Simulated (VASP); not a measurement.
# CdS (rocksalt type) (Fm-3m) in VASP: a series of runs

The runs below take CdS (rocksalt type) through relaxation of cell and atoms, with PBE.

Program: VASP 6.6.1. These are calculated values, not measurements. Logs are shortened: lines on timing, memory, paths and dates and some standing lists are left out, and cuts for length are marked.

**1. The cell of the first run**

The structure is cubic, space group Fm-3m (No. 225). Conventional cell: a = 5.225 Å, b = 5.225 Å, c = 5.225 Å, α = 90.00°, β = 90.00°, γ = 90.00°. Cd (site symmetry m-3m) has 6 S at 2.61 Å within 3.4 Å. S (site symmetry m-3m) has 6 Cd at 2.61 Å within 3.4 Å.

**2. Relaxation of cell and atoms, PBE, target pressure 15 GPa, at which the enthalpy is minimised**

INCAR

```
ALGO     = Normal         # electronic algorithm
EDIFF    = 1E-7           # SCF threshold, eV
EDIFFG   = -0.005         # ionic threshold
ENCUT    = 600            # plane-wave cutoff, eV
GGA      = PE             # functional
IBRION   = 2              # ionic algorithm
ISIF     = 3              # what is computed and relaxed
ISMEAR   = -1             # smearing method
LASPH    = True           # aspherical terms in the spheres
LCHARG   = False          # write CHGCAR
LREAL    = False          # projectors in reciprocal space
LWAVE    = False          # write WAVECAR
NELM     = 60             # most SCF steps
NSW      = 60             # ionic steps
PREC     = Accurate       # precision mode
PSTRESS  = 150.0        
SIGMA    = 0.1            # smearing width, eV
```

KPOINTS

```
k-points
0
Gamma
  14 14 14
```

POSCAR

```
CdS
1.0
    0.0000000000      2.6127070991      2.6127070991
    2.6127070991      0.0000000000      2.6127070991
    2.6127070991      2.6127070991      0.0000000000
Cd S
1 1
Direct
    0.0000000000      0.0000000000      0.0000000000
    0.5000000000      0.5000000000      0.5000000000
```

Potentials or basis: VASP PAW PBE potentials, release 64 (Cd, S).

Run with:

```bash
$ cat potpaw_PBE.64/Cd/POTCAR potpaw_PBE.64/S/POTCAR > POTCAR
$ mpirun -np 1 vasp_std > vasp.out
```

OUTCAR:

```text
EDIFF = 1E-7
   EDIFFG = -0.005
   ENCUT = 600
   GGA = PE
   IBRION = 2
   ISIF = 3
   ISMEAR = -1
   LASPH = True
   LREAL = False
   NELM = 60
   NSW = 60
   PREC = Accurate
   PSTRESS = 150.0

 ion  position               nearest neighbor table
   1  0.000  0.000  0.000-   2 2.61   2 2.61   2 2.61   2 2.61   2 2.61   2 2.61
   2  0.500  0.500  0.500-   1 2.61   1 2.61   1 2.61   1 2.61   1 2.61   1 2.61

  LATTYP: Found a face centered cubic cell.
 ALAT       =     5.2254141982

  Lattice vectors:

 A1 = (   0.0000000000,   2.6127070991,   2.6127070991)
 A2 = (   2.6127070991,   0.0000000000,   2.6127070991)
 A3 = (   2.6127070991,   2.6127070991,   0.0000000000)

Analysis of symmetry for initial positions (statically):
=====================================================================
 Subroutine PRICEL returns:
 Original cell was already a primitive cell.

 Routine SETGRP: Setting up the symmetry group for a
 face centered cubic supercell.

 Subroutine GETGRP returns: Found 48 space group operations
 (whereof 48 operations were pure point group operations)
 out of a pool of 48 trial point group operations.

The static configuration has the point symmetry O_h .

Analysis of symmetry for dynamics (positions and initial velocities):
=====================================================================
 Subroutine PRICEL returns:
 Original cell was already a primitive cell.

 Routine SETGRP: Setting up the symmetry group for a
 face centered cubic supercell.

 Subroutine GETGRP returns: Found 48 space group operations
 (whereof 48 operations were pure point group operations)
 out of a pool of 48 trial point group operations.

The dynamic configuration has the point symmetry O_h .

 Subroutine INISYM returns: Found 48 space group operations
 (whereof 48 operations are pure point group operations),
 and found     1 'primitive' translations

----------------------------------------------------------------------------------------

                                     Primitive cell

  volume of cell :      35.6699

  direct lattice vectors                    reciprocal lattice vectors
     0.000000000  2.612707099  2.612707099    -0.191372389  0.191372389  0.191372389
     2.612707099  0.000000000  2.612707099     0.191372389 -0.191372389  0.191372389
     2.612707099  2.612707099  0.000000000     0.191372389  0.191372389 -0.191372389

  length of vectors
     3.694925814  3.694925814  3.694925814     0.331466701  0.331466701  0.331466701

  position of ions in fractional coordinates (direct lattice)
     0.000000000  0.000000000  0.000000000
     0.500000000  0.500000000  0.500000000

  ion indices of the primitive-cell ions
   primitive index   ion index
                 1           1
                 2           2

----------------------------------------------------------------------------------------

 KPOINTS: k-points

Automatic generation of k-mesh.
 Grid dimensions read from file:
 generate k-points for:   14   14   14

 Generating k-lattice:

  Cartesian coordinates                     Fractional coordinates (reciprocal lattice)
    -0.013669456  0.013669456  0.013669456     0.071428571  0.000000000  0.000000000
     0.013669456 -0.013669456  0.013669456     0.000000000  0.071428571  0.000000000
     0.013669456  0.013669456 -0.013669456     0.000000000  0.000000000  0.071428571

  Length of vectors
     0.023676193  0.023676193  0.023676193

  Shift w.r.t. Gamma in fractional coordinates (k-lattice)
     0.000000000  0.000000000  0.000000000

 Subroutine IBZKPT returns following result:
 ===========================================

 Found    104 irreducible k-points:

 Following reciprocal coordinates:
            Coordinates               Weight
  0.000000  0.000000  0.000000      1.000000
  0.071429  0.000000  0.000000      8.000000
  0.142857  0.000000  0.000000      8.000000
  0.214286  0.000000  0.000000      8.000000
  0.285714  0.000000  0.000000      8.000000
  0.357143  0.000000  0.000000      8.000000
[... 16 lines left out ...]
  0.214286  0.142857  0.000000     24.000000
  0.285714  0.142857  0.000000     24.000000
 [... further k-points ...]
   k-points           NKPTS =    104   k-points in BZ     NKDIM =    104   number of bands    NBANDS=     13
   number of dos      NEDOS =    301   number of ions     NIONS =      2
   total plane-waves  NPLWV =  27000
   dimension x,y,z NGX =    30 NGY =   30 NGZ =   30
   dimension x,y,z NGXF=    60 NGYF=   60 NGZF=   60
   ions per type =               1   1
   NGX,Y,Z   is equivalent  to a cutoff of  13.50, 13.50, 13.50 a.u.
   NGXF,Y,Z  is equivalent  to a cutoff of  27.00, 27.00, 27.00 a.u.
 SYSTEM =  unknown system
   PREC   = accura    normal or accurate (medium, high low for compatibility)
   ISTART =      0    job   : 0-new  1-cont  2-samecut
   ICHARG =      2    charge: 1-file 2-atom 10-const
   ISPIN  =      1    spin polarized calculation?
   LNONCOLLINEAR =      F non collinear calculations
   LSORBIT =      F    spin-orbit coupling
   LASPH  =      T    aspherical Exc in radial PAW
   ENCUT  =  600.0 eV  44.10 Ry    6.64 a.u.   7.38  7.38  7.38*2*pi/ulx,y,z
   NELM   =     60;   NELMIN=  2; NELMDL= -5     # of ELM steps
   EDIFF  = 0.1E-06   stopping-criterion for ELM
   LREAL  =      F    real-space projection
   EDIFFG = -.5E-02   stopping-criterion for IOM
   NSW    =     60    number of steps for IOM
   IBRION =      2    ionic relax: 0-MD 1-quasi-New 2-CG
   NFREE  =      1    steps in history (QN), initial steepest desc. (CG)
   ISIF   =      3    stress and relaxation
   ISYM   =      2    0-nonsym 1-usesym 2-fastsym
   POTIM  = 0.5000    time-step for ionic-motion
   TEBEG  =    0.0;   TEEND  =   0.0 temperature during run
   PSTRESS=  150.0 pullay stress
   NELECT =      18.0000    total number of electrons
   NUPDOWN=      -1.0000    fix difference up-down
   EMIN   =  10.00;   EMAX   =-10.00  energy-range for DOS
   EFERMI =   0.00;   METHOD = LEGACY
   ISMEAR =    -1;   SIGMA  =   0.10  broadening in eV -4-tet -1-fermi 0-gaus
   EFERMI_NEDOS =   21; number of points for ismear=-14 and -15
   IALGO  =     38    algorithm
   IMIX   =      4    mixing-type and parameters
     AMIX     =   0.40;   BMIX     =  1.00
     AMIX_MAG =   1.60;   BMIX_MAG =  1.00
  volume/ion in A,a.u.               =      17.83       120.36
  Fermi-wavevector in a.u.,A,eV,Ry     =   1.303362  2.462996 23.112919  1.698752
  Thomas-Fermi vector in A             =   2.434369
   LORBIT       =      0    0 simple, 1 ext, 2 COOP (PROOUT), +10 PAW based schemes
   GGA     = PE    functional components
   LHFCALC =     F    Hartree Fock is set to
   AEXX    =    0.0000 exact exchange contribution
   IVDW    =     0    specifies the selected vdW correction
   LEPSILON=     F    determine dielectric tensor
   LRPA    =     F    only Hartree local field effects (RPA)
 conjugate gradient relaxation of ions
 non-spin polarized calculation
  energy-cutoff  :      600.00
  volume of cell :       35.67
 maximum number of plane-waves:      1243
 NGX is ok and might be reduce to    30
   NGX = 15   NGY = 15   NGZ = 15

--------------------------------------- Ionic step        1  -------------------------------------------

 number of electron      18.0000001 magnetization

 Free energy of the ion-electron system (eV)
  ---------------------------------------------------
  ext. energy  EPLUGINS =         0.00000000
  ---------------------------------------------------
  free energy    TOTEN  =        -5.61328776 eV

  energy without entropy =       -5.61034272  energy(sigma->0) =       -5.61181524

------------------------ aborting loop because EDIFF is reached ----------------------------------------

  FORCE on cell =-STRESS in cart. coord.  units (eV):
  Direction    XX          YY          ZZ          XY          YZ          ZX
  --------------------------------------------------------------------------------------
  -------------------------------------------------------------------------------------
  Total        3.6149254      3.6149254      3.6149254      0.0000000     -0.0000000      0.0000000
  in kB      162.3707342    162.3707342    162.3707342      0.0000000     -0.0000000      0.0000000
  external PRESSURE =      12.3707342 kB  Pullay stress =     150.0000000 kB
[... 61 lines left out ...]
  enthalpy is  TOTEN    =        -2.2730913304 eV   P V=        3.4065106989

--------------------------------------- Ionic step        3  -------------------------------------------

 number of electron      18.0000002 magnetization

 Free energy of the ion-electron system (eV)
  ---------------------------------------------------
  ext. energy  EPLUGINS =         0.00000000
  ---------------------------------------------------
  free energy    TOTEN  =        -5.64396005 eV

  energy without entropy =       -5.64102738  energy(sigma->0) =       -5.64249371

 E-fermi :   4.6174     XC(G=0): -11.0537

 val. band max:        4.5125867809   @ k =   0.5000   0.5000   0.0000
 cond. band min:       4.7725895504   @ k =   0.4286   0.4286   0.0000
 fundamental gap:      0.2600027694
 Fermi energy:         4.6174033139

 k-point     1 :       0.0000    0.0000    0.0000
  band No.  band energies     occupation
      1      -9.5219      2.00000
      2      -3.6793      2.00000
      3      -3.6793      2.00000
      4      -3.6770      2.00000
      5      -3.6770      2.00000
      6      -3.6770      2.00000
      7       3.2373      2.00000
      8       3.2373      2.00000
      9       3.2373      2.00000
     10       5.8399      0.00001
     11      13.5291      0.00000
     12      13.5291      0.00000
     13      13.5291      0.00000
[... 353 lines left out ...]
 k-point    24 :       0.2857    0.1429    0.0000
  band No.  band energies     occupation
      1      -8.8319      2.00000
      2      -4.0003      2.00000
      3      -3.7800      2.00000
      4      -3.7692      2.00000
      5      -3.5445      2.00000
      6      -3.4856      2.00000
      7       0.7409      2.00000
      8       2.9418      2.00000
      9       3.3237      2.00000
     10       8.5567      0.00000
     11      10.3317      0.00000
     12      11.5459      0.00000
     13      12.8485      0.00000

 [... further k-points ...]

------------------------ aborting loop because EDIFF is reached ----------------------------------------

  FORCE on cell =-STRESS in cart. coord.  units (eV):
  Direction    XX          YY          ZZ          XY          YZ          ZX
  --------------------------------------------------------------------------------------
  -------------------------------------------------------------------------------------
  Total        3.3733160      3.3733160      3.3733160      0.0000000      0.0000000      0.0000000
  in kB      150.1927690    150.1927690    150.1927690      0.0000000      0.0000000      0.0000000
  external PRESSURE =       0.1927690 kB  Pullay stress =     150.0000000 kB
[... 17 lines left out ...]
  FREE ENERGIE OF THE ION-ELECTRON SYSTEM (eV)
  ---------------------------------------------------
  free  energy   TOTEN  =        -5.6439600476 eV

  energy  without entropy=       -5.6410273772  energy(sigma->0) =       -5.64249371

  enthalpy is  TOTEN    =        -2.2749736489 eV   P V=        3.3689863987

 reached required accuracy - stopping structural energy minimisation
```

Run time: 61 s. Hardware: 1 thread of Intel Xeon 6975P-C (Granite Rapids), shared host; peak memory 0.22 GiB.

What came out:

```yaml
Free_energy: -5.6440 eV
Relaxed_volume: 17.99 Å³/atom
Relaxed_cell: a = 3.706 Å, b = 3.706 Å, c = 3.706 Å, α = 60.00°, β = 60.00°, γ = 60.00°
Space_group_after_relaxing_to_0.1_Å: Fm-3m (No. 225)
Energy_change_on_relaxing_the_run_minimises_the_enthalpy: -15.3 meV/atom
Ionic_steps: 3
Pressure_after_relaxing: 15.0 GPa
Band_gap_on_the_k_mesh: 0.21 eV (least direct gap 2.60 eV)
```

The path:
```
step  energy change (eV)  largest force (eV/Å)  pressure (GPa)  volume (Å³)
   1              0.0000                0.0000           16.24        35.67
   2             -0.0663                0.0000           13.51        36.39
   3             -0.0307                0.0000           15.02        35.98
```

Final structure:
```
CELL_PARAMETERS angstrom
0.00000 2.62037 2.62037
2.62037 0.00000 2.62037
2.62037 2.62037 0.00000
ATOMIC_POSITIONS crystal
Cd 0.00000 0.00000 0.00000
S 0.50000 0.50000 0.50000
```

Levels at points of the mesh, in eV from the valence-band top:
```tsv
k point	band 6	band 7	band 8	band 9	band 10	band 11	band 12	band 13
(0.00, 0.00, 0.00)	-7.98	-1.06	-1.06	-1.06	1.54	9.23	9.23	9.23
(0.50, 0.00, 0.00)	-7.68	-5.47	0.00	0.00	3.36	5.77	5.77	7.97
(0.50, 0.50, 0.00)	-6.61	-5.20	-2.73	-2.73	0.21	5.82	10.73	12.27
```

Caveat: the cell is relaxed towards a set pressure, so the run minimises the enthalpy, not the energy. A k mesh can miss the band edges.

**3. Relaxation of cell and atoms, PBE, target pressure 15 GPa, at which the enthalpy is minimised**

This run uses another cell than the first one, of 17.90 Å³/atom.

INCAR

```
PREC = Accurate ; ENCUT = 600
EDIFF = 1E-6 ; ISMEAR = -1
SIGMA = 0.1 ; LREAL = False
LASPH = True ; NELM = 80
ALGO = Normal ; ISIF = 3
LWAVE = False ; LCHARG = False
GGA = PE ; IBRION = 2
NSW = 32 ; EDIFFG = -0.005
PSTRESS = 150.0
```

KPOINTS

```
Automatic mesh
0
Gamma
  14 14 14
```

POSCAR

```
CdS
1.0
    0.0000000000      2.6158440060      2.6158440060
    2.6158440060      0.0000000000      2.6158440060
    2.6158440060      2.6158440060      0.0000000000
Cd S
1 1
Direct
    0.0000000000      0.0000000000      0.0000000000
    0.5000000000      0.5000000000      0.5000000000
```

Potentials or basis: VASP PAW PBE potentials, release 64 (Cd, S).

Run with:

```bash
$ cat potpaw_PBE.64/Cd/POTCAR potpaw_PBE.64/S/POTCAR > POTCAR
$ mpirun -np 1 vasp_std > vasp.out
```

It took 51 s on 1 thread of Intel Xeon 6975P-C (Granite Rapids), shared host; peak memory 0.22 GiB.

It converged, with:

```
Free energy                                                : -5.6440 eV
Relaxed volume                                             : 17.99 Å³/atom
Relaxed cell                                               : a = 3.706 Å, b = 3.706 Å, c = 3.706 Å, α = 60.00°, β = 60.00°, γ = 60.00°
Space group after relaxing (to 0.1 Å)                      : Fm-3m (No. 225)
Energy change on relaxing (the run minimises the enthalpy) : -8.9 meV/atom
Ionic steps                                                : 3
Pressure after relaxing                                    : 15.0 GPa
Band gap on the k mesh                                     : 0.21 eV (least direct gap 2.60 eV)
```

Step by step:
```
step  energy change (eV)  largest force (eV/Å)  pressure (GPa)  volume (Å³)
   1              0.0000                0.0000           15.73        35.80
   2             -0.0396                0.0000           14.10        36.22
   3             -0.0178                0.0000           15.01        35.98
```

Final structure:
```
Cd S
1.0
     0.00000    2.62036    2.62036
     2.62036    0.00000    2.62036
     2.62036    2.62036    0.00000
Cd S
1 1
Direct
  0.00000 0.00000 0.00000
  0.50000 0.50000 0.50000
```

Levels at points of the mesh, in eV from the valence-band top:
```tsv
k point	band 7	band 8	band 9	band 10	band 11	band 12
(0.00, 0.00, 0.00)	-1.06	-1.06	-1.06	1.54	9.23	9.23
(0.50, 0.00, 0.00)	-5.47	0.00	0.00	3.36	5.77	5.77
(0.50, 0.50, 0.00)	-5.20	-2.73	-2.73	0.21	5.82	10.73
```

Caveat: the cell is relaxed towards a set pressure, so the run minimises the enthalpy, not the energy.
